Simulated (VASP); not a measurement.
Method: PBE GGA, VASP's PBE PAW potentials (set 64) (plane waves; VASP).

VASP input:

**POSCAR**
```
Ag(110) slab
1.0
  2.9327064093   0.0000000000   0.0000000000
  0.0000000000   4.1474727986   0.0000000000
  0.0000000000   0.0000000000  29.8743114676
Ag
10
direct
  0.0000000000   0.0000000000   0.2791220000
  0.5000000000   0.5000000000   0.3282060000
  0.0000000000   0.0000000000   0.3772900000
  0.5000000000   0.5000000000   0.4263740000
  0.0000000000   0.0000000000   0.4754580000
  0.5000000000   0.5000000000   0.5245420000
  0.0000000000   0.0000000000   0.5736260000
  0.5000000000   0.5000000000   0.6227100000
  0.0000000000   0.0000000000   0.6717940000
  0.5000000000   0.5000000000   0.7208780000
```

### INCAR
```
SYSTEM = Ag(110) slab
PREC = Normal
ENCUT = 400
EDIFF = 1E-5
NELM = 100
ALGO = Normal
LREAL = .FALSE.
LASPH = .TRUE.
ISMEAR = 1
SIGMA = 0.1
GGA = PE
LMAXMIX = 4
LWAVE = .TRUE.
LCHARG = .FALSE.
NELMIN = 4
LDIPOL = .TRUE.
IDIPOL = 3
DIPOL = 0.5 0.5 0.5
IBRION = 2
ISIF = 2
NSW = 50
EDIFFG = -0.03
```

File KPOINTS:
```
Automatic mesh
0
Gamma
9 7 1
0 0 0
```

POTCAR, in this order: Ag (PBE.64 set). Program: vasp_std.

### Question
What does the run give for the energy per atom (σ→0), band gap (on the k-mesh)?

### Answer

```json
{
 "energy per atom (σ→0)": "-2.589 eV/atom",
 "band gap (on the k-mesh)": "none (metal, semimetal or under 0.01 eV)"
}
```

**OSZICAR**
```
...
DAV:   4    -0.258865942831E+02    0.17593E-05   -0.22587E-05  1824   0.321E-02
   6 F= -.25886594E+02 E0= -.25886119E+02  d E =-.605148E-03
       N       E                     dE             d eps       ncg     rms          rms(c)
DAV:   1    -0.258865583219E+02    0.37720E-04   -0.49657E-01  2640   0.246E+00    0.400E-02
DAV:   2    -0.258868198982E+02   -0.26158E-03   -0.26477E-03  2772   0.282E-01    0.251E-02
DAV:   3    -0.258868126826E+02    0.72155E-05   -0.36799E-05  2626   0.348E-02    0.174E-02
DAV:   4    -0.258868110160E+02    0.16666E-05   -0.21630E-05  1650   0.406E-02
   7 F= -.25886811E+02 E0= -.25886322E+02  d E =-.821881E-03
```

The cell is a thin slab with vacuum, built from Ag (fcc): (110) face.
